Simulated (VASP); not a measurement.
Calculation: PBE GGA, VASP's PBE PAW potentials (set 64) (plane waves; VASP).

Input for VASP

POSCAR:
```
PbO
1
    4.0717770000     0.0000000000     0.0000000000
    0.0000000000     4.0539320000     0.0000000000
    0.0000000000     0.0000000000     5.1551910000
Pb O
2 2
Direct
  0.5000000000   0.0000000000   0.7650000000
  0.0000000000   0.5000000000   0.2350000000
  0.5000000000   0.5000000000   0.0000000000
  0.0069770000   0.0000000000   0.0000000000
```

INCAR:
```
! general
SYSTEM  = PbO
PREC    = Accurate
ENCUT   = 520
LREAL   = .False.   ! projection in real space or not
LASPH   = .True.   ! aspherical one-centre terms

! electronic loop
EDIFF   = 1E-6   ! SCF stop (eV)
NELM    = 100   ! most electronic steps
ALGO    = Normal
LMAXMIX = 4

! smearing
ISMEAR  = 0   ! Gaussian
SIGMA   = 0.05

! functional
GGA     = PE   ! PBE

! ions
ISIF    = 2   ! forces and stress, cell fixed

! output
LWAVE   = .False.
LCHARG  = .False.
```

KPOINTS:
```
Automatic mesh
0
Gamma
5 5 4
0 0 0
```

POTCAR, in this order: Pb_d O (PBE.64 set). Program: vasp_std.

Output

File OUTCAR:
```
 ion  position               nearest neighbor table
   1  0.500  0.000  0.765-   4 2.34   3 2.36   3 2.36   4 2.39   2 3.76   2 3.76   2 3.76   2 3.76
                             2 3.96   2 3.96   2 3.96   2 3.96
   2  0.000  0.500  0.235-   4 2.36   4 2.36   3 2.37   3 2.37   1 3.76   1 3.76   1 3.76   1 3.76
                             1 3.96   1 3.96   1 3.96   1 3.96
   3  0.500  0.500  0.000-   1 2.36   1 2.36   2 2.37   2 2.37
   4  0.007  0.000  0.000-   1 2.34   2 2.36   2 2.36   1 2.39
  LATTYP: Found a simple orthorhombic cell.
 ALAT       =     4.0539320000
 B/A-ratio  =     1.0044018992
 C/A-ratio  =     1.2716520652
 Subroutine PRICEL returns:
 Original cell was already a primitive cell.
 Subroutine GETGRP returns: Found  2 space group operations
The static configuration has the point symmetry C_1h.
The dynamic configuration has the point symmetry C_1h.
 Subroutine INISYM returns: Found  2 space group operations
 Subroutine IBZKPT returns following result:
 Found     33 irreducible k-points:

 Following reciprocal coordinates:
            Coordinates               Weight
  0.000000  0.000000  0.000000      1.000000
  0.200000  0.000000  0.000000      2.000000
  0.400000  0.000000  0.000000      2.000000
...
```

File OSZICAR:
```
       N       E                     dE             d eps       ncg     rms          rms(c)
DAV:   1     0.451027492666E+03    0.45103E+03   -0.20176E+04  1584   0.195E+03
DAV:   2     0.335114127943E+02   -0.41752E+03   -0.40983E+03  1696   0.492E+02
DAV:   3    -0.243607419056E+02   -0.57872E+02   -0.55803E+02  2128   0.192E+02
DAV:   4    -0.262592814279E+02   -0.18985E+01   -0.18973E+01  1712   0.409E+01
DAV:   5    -0.263291784418E+02   -0.69897E-01   -0.69888E-01  2256   0.756E+00    0.125E+01
DAV:   6    -0.217582763015E+02    0.45709E+01   -0.38975E+01  2552   0.452E+01    0.592E+00
DAV:   7    -0.215099064419E+02    0.24837E+00   -0.39064E+00  2096   0.148E+01    0.258E+00
DAV:   8    -0.215128063270E+02   -0.28999E-02   -0.91410E-01  2184   0.672E+00    0.133E+00
DAV:   9    -0.214807629278E+02    0.32043E-01   -0.18025E-01  2480   0.352E+00    0.320E-01
DAV:  10    -0.214829148022E+02   -0.21519E-02   -0.20552E-02  1744   0.877E-01    0.703E-02
DAV:  11    -0.214830356973E+02   -0.12090E-03   -0.27631E-03  2760   0.403E-01    0.944E-02
DAV:  12    -0.214829259504E+02    0.10975E-03   -0.46778E-04  2336   0.242E-01    0.368E-02
DAV:  13    -0.214829186608E+02    0.72897E-05   -0.12168E-04  2224   0.760E-02    0.632E-03
DAV:  14    -0.214829188816E+02   -0.22081E-06   -0.17714E-05  2336   0.490E-02    0.634E-03
DAV:  15    -0.214829174656E+02    0.14160E-05   -0.49480E-06  1848   0.285E-02    0.936E-04
DAV:  16    -0.214829176299E+02   -0.16428E-06   -0.29374E-07   944   0.501E-03
   1 F= -.21482918E+02 E0= -.21482918E+02  d E =-.355916E-12
```

OUTCAR:
```
------------------------ aborting loop because EDIFF is reached ----------------------------------------
  FORCE on cell =-STRESS in cart. coord.  units (eV):
  Direction    XX          YY          ZZ          XY          YZ          ZX
  --------------------------------------------------------------------------------------
  Total       -0.3949984     -0.2821901     -0.4442134      0.0000000      0.0000000     -0.0658450
  in kB       -7.4370498     -5.3130891     -8.3636728      0.0000000      0.0000000     -1.2397324
  external PRESSURE =      -7.0379372 kB  Pullay stress =       0.0000000 kB
  volume of cell :       85.10
      direct lattice vectors                 reciprocal lattice vectors
     4.071777000  0.000000000  0.000000000     0.245593017  0.000000000  0.000000000
     0.000000000  4.053932000  0.000000000     0.000000000  0.246674093  0.000000000
     0.000000000  0.000000000  5.155191000     0.000000000  0.000000000  0.193979234
 POSITION                                       TOTAL-FORCE (eV/Angst)
 -----------------------------------------------------------------------------------
      2.03589      0.00000      3.94372         0.057072      0.000000      0.417926
      0.00000      2.02697      1.21147         0.016314      0.000000     -0.423772
      2.03589      2.02697      0.00000         0.081897      0.000000      0.025999
      0.02841      0.00000      0.00000        -0.155283      0.000000     -0.020153
 -----------------------------------------------------------------------------------
    total drift:                                0.000143      0.000000     -0.000019
  FREE ENERGIE OF THE ION-ELECTRON SYSTEM (eV)
  ---------------------------------------------------
  free  energy   TOTEN  =       -21.4829176299 eV

  energy  without entropy=      -21.4829176299  energy(sigma->0) =      -21.48291763
```
(Selected blocks of OUTCAR.)

The compound is PbO in the litharge structure. The cell was not relaxed at this level.
